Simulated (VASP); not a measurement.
All values below come from PBEsol GGA, VASP's PBE PAW potentials (set 64) (plane waves; VASP 6.6.1). For the alloy's cell: Settings: 400 eV cut-off, 7×7×2 Γ-centred mesh, tetrahedra with Blöchl corrections, potentials Zn Te Hg.

```csv
end member,E (eV/atom),V (Å³/atom),gap (eV)
HgTe (zinc blende),-2.1886,34.57,0.00
ZnTe (zinc blende),-2.9576,27.88,1.24
```

An ordered cell with a fraction 0.75 of the second end member relaxes to

```yaml
crystal:
  lattice:
    - [0.00000, 3.08599, 3.08599]
    - [3.08599, 0.00000, 3.08599]
    - [12.36792, 12.36792, -0.02396]
  atoms:
    - { symbol: Zn, position: [0.98870, 0.98870, 0.00848] }
    - { symbol: Zn, position: [0.99942, 0.99942, 0.25044] }
    - { symbol: Zn, position: [0.00897, 0.00897, 0.49327] }
    - { symbol: Te, position: [0.24472, 0.24472, 0.06646] }
    - { symbol: Te, position: [0.25445, 0.25445, 0.30916] }
    - { symbol: Te, position: [0.26524, 0.26524, 0.55107] }
    - { symbol: Te, position: [0.23265, 0.23265, 0.82551] }
    - { symbol: Hg, position: [0.00585, 0.00585, 0.74561] }
```

Unless said otherwise, spin-orbit coupling is left out, though it shifts the bands of the heavy elements here.

Problem. Estimate the mixing energy, the deviation from a linear volume and the gap.

Solution. Its energy is -2.7474 eV/atom, so the mixing energy is 18 meV/atom. The volume of 29.47 Å³/atom lies -0.3 % from the linear mean. The cell is gapped, 0.36 eV.
